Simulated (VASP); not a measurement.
Calculation: PBE GGA, VASP's PBE PAW potentials (set 64) (plane waves; VASP).

VASP ran on this input.

INCAR:
```
LWAVE=F
ENCUT=400
SYSTEM=Pt32B
LMAXMIX=6
NELMIN=4
EDIFFG=-0.03   ! ionic stop
ISMEAR=1   ! Methfessel-Paxton
SIGMA=0.1   ! width (eV)
PREC=Normal
ISYM=0
IBRION=2
GGA=PE
LASPH=T   ! aspherical one-centre terms
NSW=60
LREAL=Auto   ! projection in real space or not
ISIF=2   ! forces and stress, cell fixed
NELM=100   ! most electronic steps
LCHARG=F
EDIFF=1E-5   ! SCF stop (eV)
ALGO=Fast   ! Davidson, then RMM-DIIS
```

**KPOINTS**
```
Automatic mesh
0
Monkhorst-Pack
2 2 2
0 0 0
```

POSCAR:
```
Pt32B
1.0
  7.9334467172   0.0000000000   0.0000000000
  0.0000000000   7.9334467172   0.0000000000
  0.0000000000   0.0000000000   7.9334467172
Pt B
32 1
Direct
  0.5003890000   0.0015930000  -0.0016000000
  0.7500830000   0.2530070000   0.0030330000
  0.7471350000  -0.0022400000   0.2465670000
 -0.0004530000  -0.0035980000  -0.0003300000
  0.2511410000   0.2483050000   0.0013490000
  0.5006950000   0.4963570000   0.0004500000
  0.7481580000   0.7493500000  -0.0016570000
  0.2514780000  -0.0004560000   0.2473740000
  0.5003420000   0.2521450000   0.2485180000
  0.7478720000   0.4991430000   0.2533400000
  0.5036430000   0.0013190000   0.5030830000
  0.7526460000   0.2490660000   0.4968790000
  0.7511740000   0.0004430000   0.7489410000
 -0.0021040000   0.4992850000  -0.0002380000
  0.2482340000   0.7484070000  -0.0003240000
  0.0027590000   0.2506600000   0.2483430000
  0.2483010000   0.4996530000   0.2477450000
  0.4977150000   0.7501070000   0.2468410000
 -0.0001260000  -0.0010550000   0.5015890000
  0.2518880000   0.2514620000   0.5014480000
  0.4990330000   0.5012870000   0.4987740000
  0.7505570000   0.7486670000   0.4995800000
  0.2466440000  -0.0019690000   0.7536090000
  0.4979380000   0.2514650000   0.7511520000
  0.7517140000   0.4998090000   0.7507400000
 -0.0033140000   0.7467290000   0.2476960000
 -0.0026640000   0.4969400000   0.4971630000
  0.2504080000   0.7476110000   0.5034600000
  0.0013900000   0.2503140000   0.7515860000
  0.2481930000   0.5032660000   0.7525960000
  0.5017320000   0.7498490000   0.7526180000
  0.0018730000   0.7512270000   0.7531680000
  0.5010230000   0.2489740000   0.5004040000
```

POTCAR, in this order: Pt B (PBE.64 set). Program: vasp_std.

The run wrote:

File OSZICAR:
```
...
RMM:   8    -0.201504092431E+03    0.11687E-02   -0.50508E-03  1625   0.119E-01    0.172E-01
RMM:   9    -0.201504061212E+03    0.31219E-04   -0.10842E-03  1588   0.577E-02    0.129E-01
RMM:  10    -0.201503997513E+03    0.63699E-04   -0.35529E-04  1558   0.356E-02    0.612E-02
RMM:  11    -0.201503989778E+03    0.77351E-05   -0.12606E-04  1563   0.201E-02    0.421E-02
RMM:  12    -0.201503978394E+03    0.11383E-04   -0.45908E-05  1169   0.130E-02    0.193E-02
RMM:  13    -0.201503976335E+03    0.20598E-05   -0.14911E-05   871   0.731E-03
   2 F= -.20150398E+03 E0= -.20147166E+03  d E =-.789243E+00
       N       E                     dE             d eps       ncg     rms          rms(c)
DAV:   1    -0.201545752800E+03   -0.41774E-01   -0.44183E+01  1544   0.124E+01    0.160E+00
RMM:   2    -0.201598854137E+03   -0.53101E-01   -0.53601E-01  1544   0.190E+00    0.166E+00
RMM:   3    -0.201596597952E+03    0.22562E-02   -0.10439E-01  1549   0.769E-01    0.991E-01
RMM:   4    -0.201590954830E+03    0.56431E-02   -0.20750E-02  1544   0.332E-01    0.445E-01
RMM:   5    -0.201590935937E+03    0.18893E-04   -0.81900E-03  1550   0.194E-01    0.418E-01
RMM:   6    -0.201589755351E+03    0.11806E-02   -0.44264E-03  1544   0.141E-01    0.118E-01
RMM:   7    -0.201589692205E+03    0.63146E-04   -0.99830E-04  1603   0.609E-02    0.103E-01
RMM:   8    -0.201589615002E+03    0.77203E-04   -0.30861E-04  1596   0.297E-02    0.590E-02
RMM:   9    -0.201589599729E+03    0.15273E-04   -0.76486E-05  1386   0.159E-02    0.278E-02
RMM:  10    -0.201589599160E+03    0.56973E-06   -0.31809E-05   992   0.100E-02
   3 F= -.20158960E+03 E0= -.20155355E+03  d E =-.874865E+00
       N       E                     dE             d eps       ncg     rms          rms(c)
DAV:   1    -0.201640713976E+03   -0.51114E-01   -0.52802E+01  1544   0.136E+01    0.144E+00
RMM:   2    -0.201700799915E+03   -0.60086E-01   -0.54761E-01  1544   0.202E+00    0.166E+00
RMM:   3    -0.201697746040E+03    0.30539E-02   -0.10386E-01  1548   0.768E-01    0.698E-01
RMM:   4    -0.201694945061E+03    0.28010E-02   -0.21522E-02  1544   0.329E-01    0.468E-01
RMM:   5    -0.201695614080E+03   -0.66902E-03   -0.96095E-03  1545   0.206E-01    0.546E-01
RMM:   6    -0.201694223993E+03    0.13901E-02   -0.42640E-03  1544   0.142E-01    0.161E-01
RMM:   7    -0.201694058974E+03    0.16502E-03   -0.96462E-04  1590   0.601E-02    0.881E-02
RMM:   8    -0.201693909821E+03    0.14915E-03   -0.77560E-04  1544   0.498E-02    0.652E-02
RMM:   9    -0.201693893595E+03    0.16225E-04   -0.17759E-04  1602   0.249E-02    0.219E-02
RMM:  10    -0.201693896085E+03   -0.24896E-05   -0.33092E-05  1022   0.107E-02
   4 F= -.20169390E+03 E0= -.20166086E+03  d E =-.104297E+00
       N       E                     dE             d eps       ncg     rms          rms(c)
DAV:   1    -0.201694304819E+03   -0.41122E-03   -0.42881E-01  1616   0.122E+00    0.127E-01
RMM:   2    -0.201694791528E+03   -0.48671E-03   -0.43615E-03  1544   0.181E-01    0.149E-01
RMM:   3    -0.201694763830E+03    0.27698E-04   -0.83069E-04  1548   0.686E-02    0.630E-02
RMM:   4    -0.201694739904E+03    0.23926E-04   -0.17852E-04  1544   0.296E-02    0.423E-02
RMM:   5    -0.201694746800E+03   -0.68955E-05   -0.82357E-05  1541   0.189E-02
   5 F= -.20169475E+03 E0= -.20166184E+03  d E =-.105148E+00
       N       E                     dE             d eps       ncg     rms          rms(c)
DAV:   1    -0.201702115500E+03   -0.73756E-02   -0.59919E+00  1544   0.456E+00    0.459E-01
RMM:   2    -0.201708814458E+03   -0.66990E-02   -0.59339E-02  1544   0.672E-01    0.562E-01
RMM:   3    -0.201708418446E+03    0.39601E-03   -0.11535E-02  1550   0.253E-01    0.227E-01
RMM:   4    -0.201708126319E+03    0.29213E-03   -0.22748E-03  1548   0.105E-01    0.180E-01
RMM:   5    -0.201708211886E+03   -0.85567E-04   -0.10444E-03  1544   0.684E-02    0.182E-01
RMM:   6    -0.201708032698E+03    0.17919E-03   -0.47571E-04  1544   0.468E-02    0.452E-02
RMM:   7    -0.201708017817E+03    0.14880E-04   -0.11561E-04  1563   0.193E-02    0.292E-02
RMM:   8    -0.201708000789E+03    0.17029E-04   -0.73583E-05  1502   0.153E-02    0.164E-02
RMM:   9    -0.201708000169E+03    0.61960E-06   -0.15530E-05   869   0.780E-03
   6 F= -.20170800E+03 E0= -.20167494E+03  d E =-.132534E-01
       N       E                     dE             d eps       ncg     rms          rms(c)
DAV:   1    -0.201708420985E+03   -0.42020E-03   -0.67365E-01  1548   0.153E+00    0.158E-01
RMM:   2    -0.201709175784E+03   -0.75480E-03   -0.66630E-03  1544   0.226E-01    0.190E-01
RMM:   3    -0.201709130731E+03    0.45053E-04   -0.12981E-03  1550   0.850E-02    0.775E-02
RMM:   4    -0.201709096834E+03    0.33897E-04   -0.26338E-04  1549   0.356E-02    0.614E-02
RMM:   5    -0.201709104401E+03   -0.75673E-05   -0.11823E-04  1544   0.230E-02    0.604E-02
RMM:   6    -0.201709086132E+03    0.18268E-04   -0.54874E-05  1332   0.159E-02    0.177E-02
RMM:   7    -0.201709083753E+03    0.23793E-05   -0.11934E-05   871   0.681E-03
   7 F= -.20170908E+03 E0= -.20167597E+03  d E =-.143370E-01
       N       E                     dE             d eps       ncg     rms          rms(c)
DAV:   1    -0.201709089772E+03   -0.36399E-05   -0.69720E-03  1616   0.155E-01    0.178E-02
RMM:   2    -0.201709098629E+03   -0.88566E-05   -0.75552E-05  1504   0.238E-02    0.227E-02
RMM:   3    -0.201709097382E+03    0.12466E-05   -0.14947E-05   811   0.907E-03    0.883E-03
RMM:   4    -0.201709097321E+03    0.61194E-07   -0.35244E-06   795   0.390E-03
   8 F= -.20170910E+03 E0= -.20167598E+03  d E =-.143505E-01
       N       E                     dE             d eps       ncg     rms          rms(c)
DAV:   1    -0.201710087921E+03   -0.99054E-03   -0.61468E-01  1544   0.147E+00    0.894E-02
RMM:   2    -0.201710673428E+03   -0.58551E-03   -0.59265E-03  1544   0.217E-01    0.701E-02
RMM:   3    -0.201710758309E+03   -0.84881E-04   -0.10774E-03  1560   0.792E-02    0.597E-02
RMM:   4    -0.201710737866E+03    0.20443E-04   -0.22126E-04  1596   0.321E-02    0.382E-02
RMM:   5    -0.201710723754E+03    0.14112E-04   -0.86035E-05  1544   0.198E-02    0.393E-02
RMM:   6    -0.201710715846E+03    0.79084E-05   -0.66544E-05  1539   0.172E-02
   9 F= -.20171072E+03 E0= -.20167741E+03  d E =-.161852E-02
       N       E                     dE             d eps       ncg     rms          rms(c)
DAV:   1    -0.201710278344E+03    0.44541E-03   -0.12502E+00  1544   0.210E+00    0.130E-01
RMM:   2    -0.201711483732E+03   -0.12054E-02   -0.12255E-02  1544   0.311E-01    0.990E-02
RMM:   3    -0.201711668130E+03   -0.18440E-03   -0.22371E-03  1562   0.114E-01    0.868E-02
RMM:   4    -0.201711633468E+03    0.34661E-04   -0.46955E-04  1595   0.465E-02    0.555E-02
RMM:   5    -0.201711611263E+03    0.22205E-04   -0.14197E-04  1550   0.257E-02    0.543E-02
RMM:   6    -0.201711589524E+03    0.21739E-04   -0.16097E-04  1546   0.263E-02    0.225E-02
RMM:   7    -0.201711589239E+03    0.28546E-06   -0.29538E-05  1016   0.121E-02
  10 F= -.20171159E+03 E0= -.20167802E+03  d E =-.249192E-02
       N       E                     dE             d eps       ncg     rms          rms(c)
DAV:   1    -0.201711501910E+03    0.87615E-04   -0.89420E-01  1544   0.178E+00    0.115E-01
RMM:   2    -0.201712389624E+03   -0.88771E-03   -0.88798E-03  1544   0.264E-01    0.116E-01
RMM:   3    -0.201712479404E+03   -0.89780E-04   -0.16536E-03  1552   0.976E-02    0.620E-02
RMM:   4    -0.201712449337E+03    0.30066E-04   -0.32095E-04  1591   0.393E-02    0.535E-02
RMM:   5    -0.201712428374E+03    0.20964E-04   -0.11294E-04  1547   0.232E-02    0.414E-02
RMM:   6    -0.201712418032E+03    0.10341E-04   -0.10960E-04  1544   0.217E-02    0.240E-02
RMM:   7    -0.201712415944E+03    0.20882E-05   -0.20484E-05   904   0.988E-03
  11 F= -.20171242E+03 E0= -.20167875E+03  d E =-.826706E-03
```

**OUTCAR**
```
------------------------ aborting loop because EDIFF is reached ----------------------------------------
  FORCE on cell =-STRESS in cart. coord.  units (eV):
  Direction    XX          YY          ZZ          XY          YZ          ZX
  --------------------------------------------------------------------------------------
  Total       14.9384057     14.9320332     14.9723759     -0.0314423     -0.0047670      0.0080908
  in kB       47.9323922     47.9119449     48.0413915     -0.1008880     -0.0152958      0.0259606
  external PRESSURE =      47.9619095 kB  Pullay stress =       0.0000000 kB
  volume of cell :      499.33
      direct lattice vectors                 reciprocal lattice vectors
     7.933446717  0.000000000  0.000000000     0.126048619  0.000000000  0.000000000
     0.000000000  7.933446717  0.000000000     0.000000000  0.126048619  0.000000000
     0.000000000  0.000000000  7.933446717     0.000000000  0.000000000  0.126048619
 POSITION                                       TOTAL-FORCE (eV/Angst)
 -----------------------------------------------------------------------------------
      3.96668      7.89556      7.92969         0.002506     -0.001556     -0.001576
      5.98461      1.98094      0.00318         0.005024     -0.004754     -0.001295
      5.96132      7.91109      1.96568         0.010765     -0.003679     -0.002537
      7.92896      7.91218      0.00379        -0.003089      0.008262     -0.003757
      1.94586      1.98056      0.00319        -0.001368      0.000405     -0.014038
      3.96350      4.00262      7.93192         0.010047     -0.014141     -0.004656
      5.96114      5.94581      7.93318        -0.000324     -0.000900      0.000322
      1.96749      7.90479      1.96041        -0.009627     -0.001685      0.013629
      3.96156      1.98083      1.87276         0.008777      0.000049      0.018468
      5.96179      3.97894      1.96845         0.013479      0.014779     -0.005358
      3.96431      7.82206      3.97332         0.000432      0.011421     -0.018417
      6.06732      1.97869      3.96306        -0.020927      0.001164      0.014635
      5.97470      7.91692      5.96703        -0.012381     -0.006354      0.012360
      7.92697      3.97788      0.00715         0.007003     -0.003618     -0.015427
      1.96234      5.94526      7.93104         0.009023     -0.000467      0.012520
      0.00379      1.97497      1.94959         0.006697      0.004559     -0.012743
      1.96390      3.98595      1.96579        -0.005815      0.010416     -0.012397
      3.96367      5.94813      1.94853        -0.005092     -0.000118     -0.007431
      0.00444      7.89226      3.96557        -0.004345      0.001740     -0.006312
      1.87703      1.97797      3.96931         0.009096      0.008582     -0.009307
      3.96267      4.07700      3.96964         0.009583     -0.007450     -0.000723
      5.98379      5.94864      3.96594         0.008918     -0.000402      0.003015
      1.96134      7.91076      5.97588        -0.002199     -0.003889     -0.001005
      3.96774      1.98468      6.06167        -0.012709     -0.004588     -0.008295
      5.97348      3.97788      5.96404        -0.003844      0.010804      0.016767
      7.92724      5.94678      1.96599         0.009678      0.006617      0.020839
      0.00333      4.00057      3.96217        -0.005399     -0.002769      0.010851
      1.94547      5.94841      3.97245        -0.007693      0.001039     -0.013617
      0.00397      1.97989      5.98720        -0.012150      0.000566      0.013132
      1.95715      3.98375      5.97318         0.000908      0.004579      0.000001
      3.96903      5.94830      5.98603        -0.003780     -0.014340      0.013741
      7.92592      5.94586      5.96873         0.009904      0.001213     -0.010684
      3.97365      1.98420      3.96722        -0.011100     -0.015484     -0.000703
 -----------------------------------------------------------------------------------
    total drift:                                0.037847     -0.018717     -0.000646
  FREE ENERGIE OF THE ION-ELECTRON SYSTEM (eV)
  ---------------------------------------------------
  free  energy   TOTEN  =      -201.7124159442 eV

  energy  without entropy=     -201.6114181519  energy(sigma->0) =     -201.67875001

 reached required accuracy - stopping structural energy minimisation
```
(Selected blocks of OUTCAR.)

CONTCAR:
```
Pt32B
   1.00000000000000
     7.9334467171999998    0.0000000000000000    0.0000000000000000
     0.0000000000000000    7.9334467171999998    0.0000000000000000
     0.0000000000000000    0.0000000000000000    7.9334467171999998
  Pt              B
    32     1
Direct
     0.4999944444283599    0.9952242797758043    0.9995266052460697
     0.7543524275530873    0.2496943201584143    0.0004003293085977
     0.7514158493701152    0.9971822648220028    0.2477709819474577
     0.9994340838379434    0.9973195487796681    0.0004775575348160
     0.2452729006025298    0.2496464531226885    0.0004020990635074
     0.4995941556378963    0.5045241108481520    0.9998078534266824
     0.7513935160918866    0.7494610674297759    0.9999658580101926
     0.2479997854705370    0.9963883614358648    0.2471065360661273
     0.4993487735147014    0.2496802865347327    0.2360588333734497
     0.7514754668121346    0.5015394102127561    0.2481209930785181
     0.4996953752613268    0.9859596815087747    0.5008316440737342
     0.7647770042140111    0.2494112047758429    0.4995380459179153
     0.7531025809284233    0.9979165580881342    0.7521360714032826
     0.9991840368677056    0.5014057914765070    0.0009017652947197
     0.2473507621236141    0.7493918304394988    0.9996969531805958
     0.0004778154625593    0.2489425118083778    0.2457428758216588
     0.2475462762522061    0.5024229631182616    0.2477856511468211
     0.4996151735888588    0.7497539217071332    0.2456097035683709
     0.0005595161988392    0.9948083505368950    0.4998546913853518
     0.2365969559098139    0.2493208601483445    0.5003257074529666
     0.4994890011985178    0.5139008435690593    0.5003681158743917
     0.7542485204766085    0.7498180140206316    0.4999016918939688
     0.2472235949442049    0.9971401635956927    0.7532508561446397
     0.5001281971649377    0.2501657542627709    0.7640645283341538
     0.7529487382756006    0.5014068330346707    0.7517595574813632
     0.9992176930505728    0.7495835497161477    0.2478098183568491
     0.0004195712019782    0.5042661853478093    0.4994257350936193
     0.2452240278103376    0.7497890241589892    0.5007218097015027
     0.0004999395519231    0.2495628853425339    0.7546783636903148
     0.2466958154599352    0.5021464912460490    0.7529117036155747
     0.5002909956854271    0.7497750097149574    0.7545313748257110
     0.9990507317853640    0.7494674262880706    0.7523502031054764
     0.5008732732680212    0.2501060429749810    0.5000624855815954
```

File OUTCAR:
```
 val. band max:       10.6908301848   @ k =   0.2500   0.2500   0.2500

 cond. band min:      10.7917282863   @ k =   0.2500  -0.2500   0.2500


 Fermi energy:        10.7915209907

 k-point     1 :       0.2500    0.2500    0.2500
  band No.  band energies     occupation
      1       0.3551      2.00000
      2       1.7831      2.00000
      3       2.7662      2.00000
      4       2.7669      2.00000
      5       3.2162      2.00000
      6       3.4979      2.00000
      7       3.5851      2.00000
      8       3.5865      2.00000
      9       3.8498      2.00000
     10       4.0154      2.00000
     11       4.0166      2.00000
     12       4.1611      2.00000
     13       4.3552      2.00000
     14       4.3924      2.00000
     15       4.3928      2.00000
     16       4.4195      2.00000
     17       4.4203      2.00000
     18       4.6357      2.00000
     19       4.6365      2.00000
     20       4.7272      2.00000
     21       4.7664      2.00000
     22       4.7978      2.00000
     23       4.7983      2.00000
     24       4.8724      2.00000
     25       4.9276      2.00000
     26       4.9285      2.00000
     27       4.9307      2.00000
     28       5.0774      2.00000
     29       5.0782      2.00000
     30       5.0804      2.00000
     31       5.1097      2.00000
     32       5.1109      2.00000
     33       5.1911      2.00000
     34       5.2148      2.00000
     35       5.2151      2.00000
     36       5.3516      2.00000
     37       5.3771      2.00000
     38       5.3777      2.00000
     39       5.5972      2.00000
     40       5.6510      2.00000
     41       5.6531      2.00000
     42       5.6977      2.00000
     43       5.6996      2.00000
     44       5.7576      2.00000
     45       5.8815      2.00000
     46       6.0354      2.00000
     47       6.0366      2.00000
     48       6.1248      2.00000
     49       6.2070      2.00000
     50       6.2082      2.00000
     51       6.2966      2.00000
...
```

The cell was held fixed and only the atoms relaxed, so a pressure of about 48 kB remains. The cell is a metal: the "val. band max" and "cond. band min" are only the levels on either side of the Fermi energy on this coarse 2×2×2 mesh, not the edges of a band gap. Unless said otherwise, spin-orbit coupling is left out, though it shifts the bands of the heavy elements here.

The cell is a supercell with a defect, built from Pt (fcc): B sits in an octahedral interstitial site, as one end point of a hop between interstitial sites. The run is not spin-polarised, so no state with unpaired spins was tried.
